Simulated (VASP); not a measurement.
Given:

```
CELL_PARAMETERS angstrom
      4.22147     0.00000     0.00000
     -2.11074     3.65590     0.00000
      0.00000     0.00000     6.81672
ATOMIC_POSITIONS crystal
  Mg 0.66667 0.33333 0.49831
  Mg 0.33333 0.66667 0.99831
  Se 0.66667 0.33333 0.87669
  Se 0.33333 0.66667 0.37669
```

The numbers are results of PBE GGA, VASP's PBE PAW potentials (set 64) (plane waves; VASP), not measurements. Settings: PREC = Normal, 500 eV cut-off, 4×4×2 Γ-centred mesh, Gaussian smearing of 0.010 eV, potentials Mg_sv_GW Se_GW.

Task: Predict the energy per atom (σ→0).

Result: 
```yaml
energy per atom (σ→0): -10.826 eV/atom
```

The absolute energy has meaning only against runs of the same code, potentials and settings.

The structure comes from a computed database's MgSe entry (P6_3mc); how it stands against other phases isn't given here. The cell was not relaxed at this level. The k-mesh is coarse (spacing up to 0.46 per Å, 2π included), so the numbers may not be converged in it.
